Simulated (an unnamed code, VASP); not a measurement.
## Cross-check of Si126BC21 (amorphous Si0.85C0.15) between VASP and the unnamed code

Wanted: the spread between two codes on one cell, functional and k mesh. Of the first pair: The structure shown is the start of the unnamed-code relaxation below; VASP solves that cell, so the two are compared at the walk's first step.

Main program and level: unnamed code; plane waves, with VASP 6.6.1 beside it; PBE.

## 1. Starting point

The cell holds 148 atoms: 126 Si, 21 C and 1 B. Its edges and angles: a = 13.515 Å, b = 13.515 Å, c = 13.515 Å, α = 90.0°, β = 90.0°, γ = 90.0°. It derives from Si63C11 (amorphous Si0.85C0.15). As first built, before any earlier steps moved the atoms or strained the cell (in the runner's words): 148 atoms (126 Si, 22 C) placed at random at 2.56 g/cm^3, melted at 4500 K for 10 ps at fixed volume with the Erhart-Albe potential (Erhart and Albe, Phys. Rev. B 71, 035211 (2005)). Quenched from 4500 K to 100 K at 50 K/ps and fixed volume, held 5 ps. Nearest the centre at fractional (0.855, 0.375, 0.656): B148 at 0.00 Å, Si35 at 1.91 Å, Si98 at 1.91 Å, Si123 at 1.94 Å, Si109 at 1.96 Å, Si64 at 3.50 Å, Si33 at 3.52 Å, Si73 at 3.53 Å.

## 2. The unnamed code: relaxation, PBE

The unnamed code runs on its PAW soft_1 files.

The two programs are compared at the cell with which this relaxation starts, whose forces are those of its first step.

Input file input.yaml:

```yaml
crystal:
  lattice:
    - [13.5152, 0.0, 0.0]
    - [0.0, 13.5152, 0.0]
    - [0.0, 0.0, 13.5152]
  atoms:
    - { symbol: Si, position: [0.55569, 0.17416, 0.97458] }
    - { symbol: Si, position: [0.17757, 0.98795, 0.31032] }
[... 1 atom line left out ...]
    - { symbol: Si, position: [0.76338, 0.58363, 0.9175] }
[... 3 atom lines left out ...]
    - { symbol: Si, position: [0.63044, 0.13674, 0.46653] }
    - { symbol: Si, position: [0.00181, 0.24006, 0.28319] }
    - { symbol: Si, position: [0.52384, 0.37312, 0.89356] }
    - { symbol: Si, position: [0.08652, 0.29294, 0.92752] }
[... 1 atom line left out ...]
    - { symbol: Si, position: [0.99319, 0.43176, 0.88845] }
[... 1 atom line left out ...]
    - { symbol: Si, position: [0.62791, 0.09823, 0.8215] }
[... 3 atom lines left out ...]
    - { symbol: Si, position: [0.88111, 0.61293, 0.78613] }
[... 5 atom lines left out ...]
    - { symbol: Si, position: [0.77881, 0.67849, 0.39785] }
    - { symbol: Si, position: [0.49098, 0.48601, 0.59927] }
    - { symbol: Si, position: [0.11079, 0.62351, 0.57499] }
[... 5 atom lines left out ...]
    - { symbol: Si, position: [0.0958, 0.4729, 0.65053] }
[... 1 atom line left out ...]
    - { symbol: Si, position: [0.94026, 0.4631, 0.72563] }
    - { symbol: Si, position: [0.79434, 0.40579, 0.37155] }
[... 7 atom lines left out ...]
    - { symbol: Si, position: [0.02641, 0.68943, 0.84469] }
[... 5 atom lines left out ...]
    - { symbol: Si, position: [0.88787, 0.55668, 0.33792] }
    - { symbol: Si, position: [0.84869, 0.43952, 0.97708] }
[... 5 atom lines left out ...]
    - { symbol: Si, position: [0.0802, 0.13445, 0.8484] }
    - { symbol: Si, position: [0.53663, 0.23633, 0.64596] }
    - { symbol: Si, position: [0.60687, 0.59924, 0.80578] }
[... 4 atom lines left out ...]
    - { symbol: Si, position: [0.6932, 0.17392, 0.68086] }
[... 4 atom lines left out ...]
    - { symbol: Si, position: [0.60339, 0.43586, 0.75467] }
[... 3 atom lines left out ...]
    - { symbol: Si, position: [0.09122, 0.32116, 0.56012] }
[... 6 atom lines left out ...]
    - { symbol: Si, position: [0.60966, 0.37092, 0.54992] }
[... 2 atom lines left out ...]
    - { symbol: Si, position: [0.84342, 0.23409, 0.35274] }
[... 3 atom lines left out ...]
    - { symbol: Si, position: [0.04069, 0.60032, 0.41152] }
[... 2 atom lines left out ...]
    - { symbol: Si, position: [0.95415, 0.03245, 0.45307] }
    - { symbol: Si, position: [0.76391, 0.61047, 0.55506] }
[... 3 atom lines left out ...]
    - { symbol: Si, position: [0.11822, 0.32578, 0.38514] }
    - { symbol: Si, position: [0.93008, 0.14003, 0.75978] }
[... 1 atom line left out ...]
    - { symbol: Si, position: [0.74703, 0.32884, 0.73594] }
    - { symbol: Si, position: [0.85797, 0.17616, 0.91561] }
    - { symbol: Si, position: [0.85859, 0.97744, 0.72935] }
    - { symbol: Si, position: [0.85041, 0.15665, 0.50907] }
    - { symbol: Si, position: [0.75931, 0.31263, 0.90668] }
[... 5 atom lines left out ...]
    - { symbol: Si, position: [0.59977, 0.30414, 0.39083] }
    - { symbol: Si, position: [0.77537, 0.4327, 0.54904] }
[... 9 atom lines left out ...]
    - { symbol: Si, position: [0.81643, 0.74031, 0.69142] }
    - { symbol: Si, position: [0.20229, 0.49675, 0.78911] }
[... 2 atom lines left out ...]
    - { symbol: Si, position: [0.93231, 0.25859, 0.62462] }
[... 5 atom lines left out ...]
    - { symbol: C, position: [0.69432, 0.69726, 0.62917] }
[... 5 atom lines left out ...]
    - { symbol: C, position: [0.67494, 0.3868, 0.29122] }
    - { symbol: C, position: [0.72943, 0.10654, 0.56269] }
[... 8 atom lines left out ...]
    - { symbol: B, position: [0.85451, 0.37528, 0.65633] }
[... 2 atom lines left out ...]
    - { symbol: C, position: [0.98358, 0.27751, 0.14804] }
kpoints:
  mp_grid: { grid: [1, 1, 1] }
hamiltonian:
  xc: pbe
  pseudopotentials: { kind: paw, paw: { folder: soft_1 } }
scf:
  occupations: { method: gaussian, width: 0.025 }
output:
  forces: true
  eigenvalues: true
relax:
  f_tol: 0.05
  max_steps: 90
```

On the command line:

```
$ dft run input.yaml --threads 4 --pin off --max-ram 15872MiB --backend cpu --events-out ev --progress --plain --runs-dir out
```

Numbers of over 12 decimals in the logs are rounded to 6 here.

The log of the run:

```text
Engine: dft, aarch64-unknown-linux-gnu
Pseudopotentials: kind: paw
Pseudopotential: Si, paw, valence charge 4, recommended cutoff 420 eV (normal), soft_1/Si.paw
Pseudopotential: C, paw, valence charge 4, recommended cutoff 420 eV (normal), soft_1/C.paw
Pseudopotential: B, paw, valence charge 3, recommended cutoff 420 eV (normal), soft_1/B.paw
Functional definition: PBE
  parameter kappa = 0.804
  parameter beta = 0.066725
  exchange = pbe_x(kappa = kappa, mu = beta*pi^2/3)
  correlation = pbe_c(beta = beta)
Crystal: 148 atoms, lattice volume = 2468.695 Å³
Basis set: ecut = 420 eV, 48489 PW (Γ), exchange–correlation on 192×192×192 points (8 copies of the dense FFT grid, shifted against one another)
Bands: 444, of which v1, the nominal top of the filled ones, is band 296 counted from 1 (295 counted from 0)
Symmetry: 1 space group operations
Space group: P1 (ITA 1), of the structure as read, at distance tolerance 1.4e-4 Å
k-points: 1
Non-local potential: Si, projectors of the file, l = 0: 2, l = 1: 2, l = 2: 1
Non-local potential: C, projectors of the file, l = 0: 2, l = 1: 2, l = 2: 1
Non-local potential: B, projectors of the file, l = 0: 2, l = 1: 2, l = 2: 1
PAW form: soft (Blöchl's): semilocal exchange-correlation on the pseudo side does not see the compensation charge
PAW one-centre angular grid: Si, 110 points (default); XC on 64 Gauss nodes
PAW one-centre angular grid: C, 110 points (default); XC on 64 Gauss nodes
PAW one-centre angular grid: B, 110 points (default); XC on 64 Gauss nodes
Initial density: superposition of atomic densities (chi_scale 0.1, normalization cell, long waves kept (reshape's long-wave potential 0.95 eV rms))
Initial wavefunctions: pseudopotential atomic-orbital guess
Functional: x = pbe(κ = 0.804, μ = 0.219515), c = pbe(β = 0.066725)
SCF iter   1: F=—  HF=-85529.959280 eV  |F-HF|=—  |Δ(HF+E_count)|=         —  Δρ=5.95e-2  dr2=3.20e2  ethr=3.10e-3  ⟨swp⟩=7.0  Hψ=2313  notcnv=0  defer=49
preconditioner: auto → Kerker (q_TF=auto, 2.150 Å⁻¹)  [metal: Δε(μ)=0.028 eV  Ē_g=8.488 eV  σ=0.025 eV  W_gap=0.46  n_scr=436 (ndim 8)  ℏωp=18.2 eV  f_vac=0.000  D(μ)=80.48/eV (n_scr^D=618)]
SCF iter   2: F=—  HF=-85504.663075 eV  |F-HF|=—  |Δ(HF+E_count)|=    2.53e1  Δρ=3.40e-2  dr2=1.37e2  ethr=3.10e-3  ⟨swp⟩=2.0  Hψ=813  notcnv=0  defer=140
preconditioner: auto → Resta (q_TF=auto, 2.150 Å⁻¹)  ε∞=5.6  [insulator: Δε(μ)=0.115 eV  Ē_g=8.431 eV  σ=0.025 eV  W_gap=0.50  n_scr=436 (ndim 8)  ℏωp=18.2 eV  f_vac=0.000  D(μ)=45.14/eV (n_scr^D=250)  ε∞_Penn≈5.6]
SCF iter   3: F=—  HF=-85487.259579 eV  |F-HF|=—  |Δ(HF+E_count)|=    1.74e1  Δρ=8.42e-3  dr2=9.59e0  ethr=3.10e-3  ⟨swp⟩=4.0  Hψ=1132  notcnv=0  defer=141
SCF iter   4: F=—  HF=-85486.440583 eV  |F-HF|=—  |Δ(HF+E_count)|=   8.19e-1  Δρ=3.57e-3  dr2=6.18e-1  ethr=1.62e-3  ⟨swp⟩=3.0  Hψ=346  notcnv=0  defer=141
SCF iter   5: F=—  HF=-85486.437237 eV  |F-HF|=—  |Δ(HF+E_count)|=   3.35e-3  Δρ=9.79e-4  dr2=6.16e-2  ethr=1.05e-4  ⟨swp⟩=3.0  Hψ=723  notcnv=0  defer=143
SCF iter   6: F=—  HF=-85486.440475 eV  |F-HF|=—  |Δ(HF+E_count)|=   3.24e-3  Δρ=3.21e-4  dr2=8.00e-3  ethr=1.04e-5  ⟨swp⟩=2.0  Hψ=597  notcnv=0  defer=143
SCF iter   7: F=—  HF=-85486.442345 eV  |F-HF|=—  |Δ(HF+E_count)|=   1.87e-3  Δρ=1.29e-4  dr2=9.71e-4  ethr=1.35e-6  ⟨swp⟩=2.0  Hψ=740  notcnv=0  defer=143
SCF iter   8: F=—  HF=-85486.442717 eV  |F-HF|=—  |Δ(HF+E_count)|=   3.72e-4  Δρ=4.03e-5  dr2=1.15e-4  ethr=1.64e-7  ⟨swp⟩=2.0  Hψ=596  notcnv=0  defer=143
SCF iter   9: F=-85486.442760 eV  HF=-85486.442762 eV  |F-HF|=1.94e-6  |Δ(HF+E_count)|=   4.49e-5  Δρ=1.12e-5  dr2=9.86e-6  ethr=1.06e-8  ⟨swp⟩=15.0  Hψ=3427  notcnv=0
SCF 1 converged in 9 iterations: F = -85486.442760 eV  dr2 = 9.86e-6
  greatest PAW one-centre occupation: 0.689 electrons in one spin orbital (limit 2), on the Si atom at site 16 (counted from 0), in its partial waves of l = 0
relax step   1: F+E_penalty+E_count = -85486.44275974 eV  Δ(F+E_penalty+E_count) = +0.000e0 eV  max|allowed force component| = 8.633e-1 eV/Å  Δτ_max = 0.0000 Å  (9 SCF iters, dr2 threshold 6.25e-5 eV, accepted)
Initial density: handed on by an earlier stage of this run
Initial wavefunctions: those handed on with the density
iter 1 solved again at ethr=2.00e-5 eV; its pass at ethr=3.10e-3 eV (dr2=1.18e-1 eV) is discarded
SCF iter   1: F=—  HF=-85486.624118 eV  |F-HF|=—  |Δ(HF+E_count)|=         —  Δρ=1.73e-3  dr2=1.18e-1  ethr=2.00e-5  ⟨swp⟩=3.0  Hψ=1143  notcnv=0  defer=137
preconditioner: auto → Kerker (q_TF=auto, 2.150 Å⁻¹)  [metal: Δε(μ)=0.124 eV  Ē_g=8.406 eV  σ=0.025 eV  W_gap=0.50  n_scr=436 (ndim 8)  ℏωp=18.2 eV  f_vac=0.000  D(μ)=45.14/eV (n_scr^D=250)]
SCF iter   2: F=—  HF=-85486.606369 eV  |F-HF|=—  |Δ(HF+E_count)|=   1.77e-2  Δρ=8.77e-4  dr2=2.72e-2  ethr=2.00e-5  ⟨swp⟩=2.0  Hψ=399  notcnv=0  defer=137
[...]
- { symbol: Si, position: [0.801641, 0.609130, 0.069959] }
    - { symbol: Si, position: [0.738016, 0.963013, 0.596997] }
    - { symbol: Si, position: [0.029123, 0.695902, 0.848630] }
    - { symbol: Si, position: [0.373737, 0.377531, 0.977545] }
    - { symbol: Si, position: [0.337437, 0.916561, 0.626892] }
    - { symbol: Si, position: [0.072508, 0.964832, 0.560959] }
    - { symbol: Si, position: [0.567336, 0.872853, 0.609443] }
    - { symbol: Si, position: [0.640493, 0.292086, 0.040509] }
    - { symbol: Si, position: [0.886132, 0.556371, 0.334228] }
    - { symbol: Si, position: [0.844689, 0.426965, 0.969940] }
    - { symbol: Si, position: [0.297935, 0.107414, 0.345989] }
    - { symbol: Si, position: [0.531941, 0.648104, 0.996489] }
    - { symbol: Si, position: [0.277300, 0.655866, 0.943680] }
    - { symbol: Si, position: [0.336962, 0.710338, 0.217474] }
    - { symbol: Si, position: [0.930901, 0.539722, 0.165113] }
    - { symbol: Si, position: [0.086059, 0.137981, 0.847312] }
    - { symbol: Si, position: [0.537852, 0.236128, 0.648369] }
    - { symbol: Si, position: [0.607824, 0.601281, 0.806253] }
    - { symbol: Si, position: [0.218313, 0.908166, 0.863698] }
    - { symbol: Si, position: [0.426616, 0.903894, 0.015598] }
    - { symbol: Si, position: [0.882250, 0.374325, 0.133494] }
    - { symbol: Si, position: [0.362611, 0.935352, 0.233818] }
    - { symbol: Si, position: [0.694334, 0.173351, 0.680967] }
    - { symbol: Si, position: [0.280116, 0.656858, 0.541951] }
[...]
- { symbol: Si, position: [0.812170, 0.732438, 0.688393] }
    - { symbol: Si, position: [0.208740, 0.494059, 0.788668] }
    - { symbol: Si, position: [0.487649, 0.244020, 0.822393] }
    - { symbol: Si, position: [0.625981, 0.788331, 0.210275] }
    - { symbol: Si, position: [0.933538, 0.254809, 0.624510] }
    - { symbol: Si, position: [0.527631, 0.096484, 0.223134] }
    - { symbol: Si, position: [0.437306, 0.984835, 0.409847] }
    - { symbol: Si, position: [0.401053, 0.813244, 0.357311] }
    - { symbol: C, position: [0.719618, 0.00478979, 0.066562] }
    - { symbol: C, position: [0.630803, 0.649436, 0.216038] }
    - { symbol: C, position: [0.697835, 0.679933, 0.628978] }
    - { symbol: C, position: [0.377027, 0.598822, 0.854031] }
    - { symbol: C, position: [0.657942, 0.620800, 0.395686] }
    - { symbol: C, position: [0.343078, 0.528311, 0.789492] }
    - { symbol: C, position: [0.623677, 0.477465, 0.253341] }
    - { symbol: C, position: [0.525896, 0.743208, 0.670881] }
    - { symbol: C, position: [0.675621, 0.385615, 0.294785] }
    - { symbol: C, position: [0.729548, 0.104667, 0.562685] }
    - { symbol: C, position: [0.812684, 0.819096, 0.373939] }
    - { symbol: C, position: [0.792854, 0.940974, 0.842124] }
    - { symbol: C, position: [0.413834, 0.052176, 0.288417] }
    - { symbol: C, position: [0.641299, 0.581461, 0.292869] }
    - { symbol: C, position: [0.226145, 0.940301, 0.185062] }
    - { symbol: C, position: [0.480649, 0.635541, 0.864164] }
    - { symbol: C, position: [0.469990, 0.969885, 0.641465] }
    - { symbol: C, position: [0.179437, 0.855859, 0.120262] }
    - { symbol: B, position: [0.853887, 0.376851, 0.658405] }
    - { symbol: C, position: [0.615629, 0.683273, 0.693695] }
    - { symbol: C, position: [0.762061, 0.165617, 0.250610] }
    - { symbol: C, position: [0.983386, 0.276313, 0.146893] }
```

The job ended after 15 min (4 threads of Arm Neoverse V1, shared host; peak memory 3.2 GiB).

## 3. VASP: single point, PBE, start cell, pair 1

The same cell, functional, mesh and smearing now go to VASP, with its own data sets.

Lines of VASP's logs that name or quote its potential files are left out.

Input file INCAR:

```
SYSTEM = Si126BC21
PREC = Accurate
ENCUT = 520
EDIFF = 1E-06
NELM = 120
ISMEAR = 0
SIGMA = 0.025
LREAL = Auto
ALGO = Normal
GGA = PE
NBANDS = 399
LORBIT = 11
LWAVE = .FALSE.
LCHARG = .FALSE.
ISIF = 2
LASPH = .TRUE.
GGA_COMPAT = .FALSE.
```

Input file POSCAR:

```
Si126BC21
1.0
   13.5152000000      0.0000000000      0.0000000000
    0.0000000000     13.5152000000      0.0000000000
    0.0000000000      0.0000000000     13.5152000000
Si C B
126 21 1
Direct
    0.5556928495      0.1741594649      0.9745767728
    0.1775704392      0.9879469042      0.3103172724
[... 1 atom line left out ...]
    0.7633775305      0.5836317628      0.9175002960
[... 3 atom lines left out ...]
    0.6304383213      0.1367423346      0.4665265775
    0.0018127738      0.2400630401      0.2831922576
    0.5238398248      0.3731206345      0.8935568841
    0.0865174026      0.2929368415      0.9275186457
[... 1 atom line left out ...]
    0.9931928495      0.4317583166      0.8884515213
[... 1 atom line left out ...]
    0.6279078371      0.0982301409      0.8214972771
[... 3 atom lines left out ...]
    0.8811116373      0.6129321061      0.7861296910
[... 5 atom lines left out ...]
    0.7788120043      0.6784879247      0.3978483485
    0.4909805256      0.4860083462      0.5992734107
    0.1107863739      0.6235127856      0.5749896413
[... 5 atom lines left out ...]
    0.0958032438      0.4728971824      0.6505268143
[... 1 atom line left out ...]
    0.9402598556      0.4631008050      0.7256274417
    0.7943426660      0.4057875577      0.3715520303
[... 7 atom lines left out ...]
    0.0264073044      0.6894311590      0.8446933823
[... 5 atom lines left out ...]
    0.8878669942      0.5566769267      0.3379232272
    0.8486888836      0.4395199479      0.9770776607
[... 5 atom lines left out ...]
    0.0801985912      0.1344486208      0.8484003196
    0.5366328282      0.2363265065      0.6459615840
    0.6068722623      0.5992364153      0.8057816385
[... 4 atom lines left out ...]
    0.6931972890      0.1739226944      0.6808630283
[... 4 atom lines left out ...]
    0.6033872973      0.4358574050      0.7546688173
[... 3 atom lines left out ...]
    0.0912232153      0.3211569196      0.5601174973
[... 6 atom lines left out ...]
    0.6096617142      0.3709231088      0.5499215698
[... 2 atom lines left out ...]
    0.8434207411      0.2340919853      0.3527435776
[... 3 atom lines left out ...]
    0.0406875222      0.6003166805      0.4115218421
[... 2 atom lines left out ...]
    0.9541479223      0.0324523499      0.4530676572
    0.7639102640      0.6104682136      0.5550565289
[... 3 atom lines left out ...]
    0.1182224458      0.3257813425      0.3851367349
    0.9300787262      0.1400275246      0.7597815793
[... 1 atom line left out ...]
    0.7470329703      0.3288371611      0.7359417545
    0.8579673257      0.1761572156      0.9156135314
    0.8585888481      0.9774402155      0.7293491772
    0.8504128685      0.1566532497      0.5090712679
    0.7593080384      0.3126331834      0.9066828460
[... 5 atom lines left out ...]
    0.5997691488      0.3041390434      0.3908266248
    0.7753714336      0.4326979993      0.5490410797
[... 9 atom lines left out ...]
    0.8164289097      0.7403072097      0.6914215106
    0.2022907541      0.4967518054      0.7891115189
[... 2 atom lines left out ...]
    0.9323132473      0.2585903279      0.6246226471
[... 5 atom lines left out ...]
    0.6943219486      0.6972593820      0.6291730792
[... 5 atom lines left out ...]
    0.6749363679      0.3868015272      0.2912202557
    0.7294305671      0.1065393039      0.5626923760
[... 8 atom lines left out ...]
    0.6145303066      0.6857908133      0.6948620812
[... 2 atom lines left out ...]
    0.8545119569      0.3752811649      0.6563276903
```

Input file KPOINTS:

```
Automatic mesh
0
Gamma
1 1 1
0 0 0
```

Potentials, in the order of the species: Si, C and B (PBE family, release 64).

On the command line:

```
$ export OMP_NUM_THREADS=3
$ mpirun -np 1 vasp_gam
```

The log of the run:

```text
[banner, memory and clock lines left out]
running    1 mpi-ranks, on    1 nodes
[...]
Offloading initialized ...    1 GPUs detected
[...]
LDA part: xc-table for (Slater+PW92), standard interpolation
 POSCAR, INCAR and KPOINTS ok, starting setup
[...]
entering main loop
       N       E                     dE             d eps       ncg     rms          rms(c)
DAV:   1     0.311490910767E+04    0.31149E+04   -0.27128E+05   798   0.134E+03
DAV:   2    -0.440052651435E+03   -0.35550E+04   -0.33302E+04   997   0.235E+02
DAV:   3    -0.858644615472E+03   -0.41859E+03   -0.40399E+03  1004   0.721E+01
DAV:   4    -0.876076931945E+03   -0.17432E+02   -0.17215E+02   980   0.165E+01
[...]
DAV:  16    -0.832468701564E+03   -0.17827E-05   -0.14713E-04  1004   0.188E-02    0.261E-02
DAV:  17    -0.832468716715E+03   -0.15151E-04   -0.11560E-04  1012   0.131E-02    0.121E-02
DAV:  18    -0.832468717269E+03   -0.55389E-06   -0.85209E-06   932   0.479E-03
   1 F= -.83246872E+03 E0= -.83246166E+03  d E =-.141047E-01
```

Parts of OUTCAR (step 3):

```text
  Total        7.8765672     45.5266447     41.5560974    -20.5314710    -10.8863753     -9.2164313
  in kB        5.1118739     29.5466873     26.9698113    -13.3248773     -7.0652324     -5.9814426
  external PRESSURE =      20.5427908 kB  Pullay stress =       0.0000000 kB

 POSITION                                       TOTAL-FORCE (eV/Angst)
 -----------------------------------------------------------------------------------
      7.51030      2.35380     13.17160         0.026532     -0.008125     -0.025667
      2.39990     13.35230      4.19400         0.009554      0.020210     -0.011180
[...]
1.23290      4.34050      7.57010         0.054074     -0.108296      0.016267
      9.75910     11.70560      1.02880         0.036732     -0.020319     -0.018913
     11.01760      1.03230      2.02260         0.017683      0.005365      0.029018
      0.68270     12.15410      0.93850        -0.032811      0.048578     -0.020944
      4.27340      1.89040      6.96590        -0.000335      0.025355      0.001218
      6.39200     11.10350      2.21040        -0.087713     -0.016863      0.000474
      7.79450      0.37690      0.95970        -0.016229      0.039901     -0.026502
      8.23970      5.01310      7.43230        -0.042791      0.087319     -0.074176
      7.28860      9.07330      5.72250         0.034814     -0.028984     -0.004681
      6.99590     11.76430     11.90230        -0.044486      0.008389     -0.042367
     11.39900      3.16380      4.76740         0.006983     -0.023883      0.026239
[...]
-----------------------------------------------------------------------------------
    total drift:                                0.025001      0.017376     -0.013361

  FREE ENERGIE OF THE ION-ELECTRON SYSTEM (eV)
  ---------------------------------------------------
  free  energy   TOTEN  =      -832.4687172687 eV

  energy  without entropy=     -832.4546125256  energy(sigma->0) =     -832.46166490

[... 3 further parts left out ...]
[key lines of the parts left out:]
E-fermi :   6.9767
```

This run has no spin polarisation. Its electron count is odd, so without a moment it is a metal by construction.

(Part 1 of 2 ends here.)

[Lines on the potential files, build, host, timing and source positions are cut from VASP's logs without a mark.]

[Logs are printed without paths, hosts, clocks, repeated set-up lines and the standing remarks that a program may print on its own settings, such as how far it seeks lower states.]

[Hosts, paths, dates, database ids (printed as entryN), source tags and the programs' standing remarks are cut or masked in the printed files.]

[VASP runs that did not converge can be left out without a line of their own.]
